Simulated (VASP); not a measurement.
A hop in Al (fcc): Cu adatom between hollow sites of the close-packed face, in a supercell of 37 atoms. Nudged elastic band with 3 images between relaxed ends, without a climbing image, so the barrier is a lower bound. All values below come from PBE GGA, VASP's PBE PAW potentials (set 64) (plane waves; VASP). Numerical set-up: PREC = Normal, LREAL = Auto, ISYM = 0, 400 eV cut-off, 3×3×1 Monkhorst-Pack mesh, first-order Methfessel-Paxton smearing of 0.10 eV, potentials Al Cu.

The cell holds a wide vacuum, so values per volume refer to the whole cell.

First end (POSCAR):

```
Al36Cu
1.0
     8.561153    0.000000    0.000000
     4.280577    7.414177    0.000000
     0.000000    0.000000   20.940951
Al Cu
36 1
Direct
     0.999165    0.999165    0.336141
     0.335003    0.999165    0.336141
     0.666184    0.000966    0.335185
     0.999165    0.335003    0.336141
     0.334073    0.334073    0.331863
     0.665188    0.334073    0.331863
     0.000967    0.666184    0.335185
     0.334073    0.665188    0.331863
     0.666183    0.666183    0.335185
     0.111111    0.111111    0.445889
     0.445102    0.113448    0.445394
     0.774784    0.113446    0.445395
     0.113448    0.445102    0.445394
     0.444444    0.444444    0.445059
     0.774785    0.445105    0.445396
     0.113446    0.774784    0.445394
     0.445105    0.774785    0.445396
     0.777778    0.777778    0.446166
     0.887911    0.222714    0.552813
     0.222710    0.222710    0.552812
     0.554187    0.224966    0.555989
     0.889208    0.554935    0.553302
     0.224966    0.554187    0.555989
     0.554190    0.554190    0.555989
     0.889205    0.889205    0.553303
     0.222714    0.887911    0.552813
     0.554935    0.889208    0.553302
     0.999995    0.999995    0.662330
     0.333342    0.999992    0.662329
     0.666204    0.000928    0.664980
     0.999992    0.333342    0.662329
     0.328161    0.328161    0.668335
     0.676995    0.328169    0.668342
     0.000928    0.666204    0.664980
     0.328170    0.676995    0.668342
     0.666206    0.666206    0.664976
     0.444423    0.444422    0.749238
```

Last end:

```
Al36Cu
1.0
     8.561153    0.000000    0.000000
     4.280577    7.414177    0.000000
     0.000000    0.000000   20.940951
Al Cu
36 1
Direct
     0.999663    0.999663    0.335752
     0.334001    0.998660    0.335481
     0.667336   -0.000337    0.335752
     0.998660    0.334001    0.335481
     0.334001    0.334001    0.335481
     0.666314    0.334036    0.331693
    -0.000337    0.667336    0.335752
     0.334036    0.666314    0.331693
     0.666314    0.666314    0.331692
     0.110812    0.110812    0.445889
     0.445039    0.110812    0.445889
     0.776791    0.113082    0.445836
     0.110812    0.445039    0.445889
     0.446272    0.446272    0.444684
     0.774117    0.446273    0.444684
     0.113082    0.776791    0.445836
     0.446273    0.774117    0.444684
     0.776791    0.776791    0.445836
     0.886988    0.224439    0.553565
     0.222221    0.222221    0.553113
     0.555236    0.224439    0.553565
     0.886990    0.555236    0.553564
     0.224439    0.555236    0.553565
     0.555554    0.555554    0.558885
     0.888888    0.888888    0.553243
     0.224439    0.886988    0.553565
     0.555236    0.886990    0.553564
     1.000450    1.000450    0.662804
     0.333021    1.000620    0.664507
     0.665764    0.000454    0.662803
     1.000620    0.333021    0.664507
     0.333021    0.333021    0.664506
     0.671604    0.323455    0.668596
     0.000454    0.665764    0.662803
     0.323455    0.671604    0.668596
     0.671619    0.671619    0.668579
     0.555578    0.555578    0.749211
```

Q: Predict the energy profile and the barrier.

A: 
```
image  path length (Å)  E − E(first end) (eV)
-----  ---------------  ---------------------
0                 0.00                  0.000
1                 0.50                  0.030
2                 1.00                  0.026
3                 1.50                  0.010
4                 2.00                 -0.022
```
The highest image is number 1 (counting the first end as 0), 0.50 Å along the path. The barrier is 0.03 eV forward and 0.05 eV back; the ends differ by -0.02 eV.

The cell is a thin slab with vacuum, built from Al (fcc): Cu adatom between hollow sites of the close-packed face.
